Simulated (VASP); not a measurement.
Method: PBEsol GGA, VASP's PBE PAW potentials (set 64) (plane waves; VASP).

A VASP calculation is set up with these files.

**INCAR**
```
# general
SYSTEM   =  ZnO
PREC     =  Accurate
ENCUT    =  620   # plane-wave cut-off (eV)
LREAL    =  .FALSE.   # projection in real space or not
LASPH    =  .TRUE.

# electronic loop
EDIFF    =  1E-6   # SCF stop (eV)
NELM     =  100   # most electronic steps
ALGO     =  Normal
LMAXMIX  =  4

# smearing
ISMEAR   =  0   # Gaussian
SIGMA    =  0.05   # width (eV)

# functional
GGA      =  PS

# ions
IBRION   =  2
NSW      =  40
ISIF     =  3   # ions, shape and volume
EDIFFG   =  -0.02
PSTRESS  =  450   # kbar

# output
LWAVE    =  .FALSE.
LCHARG   =  .FALSE.
```

POSCAR:
```
ZnO
1
    1.5145812683    -2.6233321848     0.0000000000
    1.5145812683     2.6233321848     0.0000000000
    0.0000000000     0.0000000000     4.8887221666
Zn O
2 2
Direct
  0.6666670000   0.3333330000   0.5015687499
  0.3333330000   0.6666670000   0.0015687499
  0.6666670000   0.3333330000   0.8804312501
  0.3333330000   0.6666670000   0.3804312501
```

File KPOINTS:
```
Regular mesh
0
gamma
8 8 5
```

POTCAR, in this order: Zn O (PBE.64 set). Program: vasp_std.

What VASP printed:

OUTCAR:
```
 ion  position               nearest neighbor table
   1  0.667  0.333  0.502-   4 1.85   4 1.85   4 1.85   3 1.85   2 3.01   2 3.01   2 3.01   2 3.01
                             2 3.01   2 3.01
   2  0.333  0.667  0.002-   3 1.85   3 1.85   3 1.85   4 1.85   1 3.01   1 3.01   1 3.01   1 3.01
                             1 3.01   1 3.01
   3  0.667  0.333  0.880-   2 1.85   2 1.85   2 1.85   1 1.85
   4  0.333  0.667  0.380-   1 1.85   1 1.85   1 1.85   2 1.85
  LATTYP: Found a hexagonal cell.
 ALAT       =     3.0291629488
 C/A-ratio  =     1.6138855021
 Subroutine PRICEL returns:
 Original cell was already a primitive cell.
 Subroutine GETGRP returns: Found 12 space group operations
The static configuration has the point symmetry C_3v.
 The point group associated with its full space group is C_6v.
The dynamic configuration has the point symmetry C_3v.
 Subroutine INISYM returns: Found 12 space group operations
 Subroutine IBZKPT returns following result:
 Found     30 irreducible k-points:

 Following reciprocal coordinates:
            Coordinates               Weight
  0.000000  0.000000  0.000000      1.000000
  0.125000  0.000000  0.000000      6.000000
  0.250000  0.000000  0.000000      6.000000
  0.375000  0.000000  0.000000      6.000000
  0.500000  0.000000  0.000000      3.000000
  0.125000  0.125000  0.000000      6.000000
  0.250000  0.125000  0.000000     12.000000
  0.375000  0.125000  0.000000     12.000000
  0.250000  0.250000  0.000000      6.000000
  0.375000  0.250000  0.000000      6.000000
  0.000000  0.000000  0.200000      2.000000
  0.125000  0.000000  0.200000     12.000000
  0.250000  0.000000  0.200000     12.000000
  0.375000  0.000000  0.200000     12.000000
  0.500000  0.000000  0.200000      6.000000
  0.125000  0.125000  0.200000     12.000000
  0.250000  0.125000  0.200000     24.000000
  0.375000  0.125000  0.200000     24.000000
  0.250000  0.250000  0.200000     12.000000
  0.375000  0.250000  0.200000     12.000000
  0.000000  0.000000  0.400000      2.000000
  0.125000  0.000000  0.400000     12.000000
  0.250000  0.000000  0.400000     12.000000
  0.375000  0.000000  0.400000     12.000000
  0.500000  0.000000  0.400000      6.000000
  0.125000  0.125000  0.400000     12.000000
  0.250000  0.125000  0.400000     24.000000
  0.375000  0.125000  0.400000     24.000000
  0.250000  0.250000  0.400000     12.000000
  0.375000  0.250000  0.400000     12.000000
   k-points           NKPTS =     30   k-points in BZ     NKDIM =     30   number of bands    NBANDS=     22
   number of dos      NEDOS =    301   number of ions     NIONS =      4
   total plane-waves  NPLWV =  31360
   dimension x,y,z NGX =    28 NGY =   28 NGZ =   40
   dimension x,y,z NGXF=    56 NGYF=   56 NGZF=   80
   ions per type =               2   2
   PREC   = accura    normal or accurate (medium, high low for compatibility)
   ISTART =      0    job   : 0-new  1-cont  2-samecut
   ICHARG =      2    charge: 1-file 2-atom 10-const
   ISPIN  =      1    spin polarized calculation?
   LNONCOLLINEAR =      F non collinear calculations
   LSORBIT =      F    spin-orbit coupling
   INIWAV =      1    electr: 0-lowe 1-rand  2-diag
   ENCUT  =  620.0 eV  45.57 Ry    6.75 a.u.   6.15  6.15  9.93*2*pi/ulx,y,z
   NELM   =    100;   NELMIN=  2; NELMDL= -5     # of ELM steps
   EDIFF  = 0.1E-05   stopping-criterion for ELM
   LREAL  =      F    real-space projection
   NLSPLINE    = F    spline interpolate recip. space projectors
   LMAXMIX     =    4 max onsite mixed and CHGCAR
   VOSKOWN=      0    Vosko Wilk Nusair interpolation
   EDIFFG = -.2E-01   stopping-criterion for IOM
   NSW    =     40    number of steps for IOM
   NBLOCK =      1;   KBLOCK =     40    inner block; outer block
...
```

File OSZICAR:
```
       N       E                     dE             d eps       ncg     rms          rms(c)
DAV:   1     0.310908479240E+03    0.31091E+03   -0.21334E+04  1336   0.286E+03
DAV:   2     0.948424495785E+01   -0.30142E+03   -0.29104E+03  1392   0.496E+02
DAV:   3    -0.208141731533E+02   -0.30298E+02   -0.30098E+02  1548   0.165E+02
DAV:   4    -0.213734194635E+02   -0.55925E+00   -0.55867E+00  1464   0.231E+01
DAV:   5    -0.213773807614E+02   -0.39613E-02   -0.39604E-02  1578   0.188E+00    0.214E+01
DAV:   6    -0.182829476199E+02    0.30944E+01   -0.94705E+00  2256   0.680E+01    0.142E+01
DAV:   7    -0.184421826695E+02   -0.15924E+00   -0.26205E+00  1320   0.178E+01    0.750E+00
DAV:   8    -0.184346061761E+02    0.75765E-02   -0.51714E-01  1998   0.745E+00    0.153E+00
DAV:   9    -0.183973347424E+02    0.37271E-01   -0.11313E-01  2222   0.655E+00    0.265E-01
DAV:  10    -0.183995653013E+02   -0.22306E-02   -0.34090E-02  1356   0.151E+00    0.164E-01
DAV:  11    -0.183992625907E+02    0.30271E-03   -0.15408E-03  1928   0.745E-01    0.495E-02
DAV:  12    -0.183992830422E+02   -0.20451E-04   -0.26856E-04  1554   0.255E-01    0.195E-02
DAV:  13    -0.183992812690E+02    0.17731E-05   -0.17057E-05  1960   0.109E-01    0.560E-03
DAV:  14    -0.183992813455E+02   -0.76461E-07   -0.38744E-06  1340   0.180E-02
   1 F= -.74880654E+01 E0= -.74880654E+01  d E =-.748807E+01
```

OUTCAR:
```
------------------------ aborting loop because EDIFF is reached ----------------------------------------
  FORCE on cell =-STRESS in cart. coord.  units (eV):
  Direction    XX          YY          ZZ          XY          YZ          ZX
  --------------------------------------------------------------------------------------
  Total       10.8610409     10.8610449     10.8783038      0.0000000     -0.0000000      0.0000000
  in kB      447.9306818    447.9308443    448.6426356      0.0000000     -0.0000000      0.0000000
  external PRESSURE =      -1.8319461 kB  Pullay stress =     450.0000000 kB
  volume of cell :       38.85
      direct lattice vectors                 reciprocal lattice vectors
     1.514581268 -2.623332185  0.000000000     0.330124247 -0.190597288  0.000000000
     1.514581268  2.623332185  0.000000000     0.330124247  0.190597288  0.000000000
     0.000000000  0.000000000  4.888722167     0.000000000  0.000000000  0.204552430
  FREE ENERGIE OF THE ION-ELECTRON SYSTEM (eV)
  ---------------------------------------------------
  free  energy   TOTEN  =       -18.3992813455 eV

  energy  without entropy=      -18.3992813455  energy(sigma->0) =      -18.39928135
  enthalpy is  TOTEN    =        -7.4880653697 eV   P V=       10.9112159758

 reached required accuracy - stopping structural energy minimisation
```
(Selected blocks of OUTCAR.)

The compound is ZnO in the wurtzite structure. It was relaxed first under an external pressure of 45 GPa. At such a pressure the stable phase of ZnO is rocksalt, so this is a metastable wurtzite cell, kept in its structure by the symmetry of the start.
